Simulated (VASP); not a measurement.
A convergence study with VASP on Al₃Sc (L1_2): a few settings are varied, all else stays as given below, so the limit is that of these other settings.

```yaml
crystal:
  lattice:
    - [4.10000, 0.00000, 0.00000]
    - [0.00000, 4.10000, 0.00000]
    - [0.00000, 0.00000, 4.10000]
  atoms:
    - { symbol: Sc, position: [0.00000, 0.00000, 0.00000] }
    - { symbol: Al, position: [0.00000, 0.50000, 0.50000] }
    - { symbol: Al, position: [0.50000, 0.00000, 0.50000] }
    - { symbol: Al, position: [0.50000, 0.50000, 0.00000] }
```

All values below come from PBE GGA, VASP's PBE PAW potentials (set 64) (plane waves; VASP 6.6.1). The last row used: 550 eV cut-off, 14×14×14 Γ-centred mesh, second-order Methfessel-Paxton smearing of 0.40 eV, potentials Sc_sv Al.

```csv
setting,E (eV/atom),pressure (GPa),irreducible k-points
"ISMEAR = -1, SIGMA = 0.01, 4×4×4 mesh",-4.7906,0.30,10
"ISMEAR = -1, SIGMA = 0.2, 4×4×4 mesh",-4.8032,0.87,10
"ISMEAR = 0, SIGMA = 0.01, 4×4×4 mesh",-4.7905,0.20,10
"ISMEAR = 0, SIGMA = 0.2, 4×4×4 mesh",-4.7937,0.71,10
"ISMEAR = 1, SIGMA = 0.01, 4×4×4 mesh",-4.7905,0.20,10
"ISMEAR = 1, SIGMA = 0.2, 4×4×4 mesh",-4.7920,0.66,10
"ISMEAR = 2, SIGMA = 0.01, 4×4×4 mesh",-4.7905,0.20,10
"ISMEAR = 2, SIGMA = 0.2, 4×4×4 mesh",-4.7917,0.63,10
"ISMEAR = -1, SIGMA = 0.05, 8×8×8 mesh",-4.8245,0.44,35
"ISMEAR = -1, SIGMA = 0.2, 8×8×8 mesh",-4.8240,0.68,35
"ISMEAR = 0, SIGMA = 0.05, 8×8×8 mesh",-4.8242,0.39,35
"ISMEAR = 0, SIGMA = 0.2, 8×8×8 mesh",-4.8247,0.46,35
"ISMEAR = 1, SIGMA = 0.05, 8×8×8 mesh",-4.8241,0.37,35
"ISMEAR = 1, SIGMA = 0.2, 8×8×8 mesh",-4.8245,0.43,35
"ISMEAR = 2, SIGMA = 0.05, 8×8×8 mesh",-4.8241,0.35,35
"ISMEAR = 2, SIGMA = 0.2, 8×8×8 mesh",-4.8245,0.44,35
"ISMEAR = -1, SIGMA = 0.05, 14×14×14 mesh",-4.8249,0.41,120
"ISMEAR = -1, SIGMA = 0.4, 14×14×14 mesh",-4.8144,1.53,120
"ISMEAR = 0, SIGMA = 0.05, 14×14×14 mesh",-4.8250,0.41,120
"ISMEAR = 0, SIGMA = 0.4, 14×14×14 mesh",-4.8246,0.56,120
"ISMEAR = 1, SIGMA = 0.05, 14×14×14 mesh",-4.8250,0.40,120
"ISMEAR = 1, SIGMA = 0.4, 14×14×14 mesh",-4.8250,0.39,120
"ISMEAR = 2, SIGMA = 0.05, 14×14×14 mesh",-4.8250,0.40,120
"ISMEAR = 2, SIGMA = 0.4, 14×14×14 mesh",-4.8249,0.40,120
```

E is the energy extrapolated to zero smearing, not the free energy; the pressure belongs to the free energy at the given smearing.

VASP warned of too few bands at ISMEAR = -1, SIGMA = 0.4, 14×14×14 mesh.

Left out are rungs that failed or repeat a setting and relaxations that didn't move; long series are thinned to 24 rows.

The compound is Al3Sc in the L1_2 structure. The cell was not relaxed at this level.
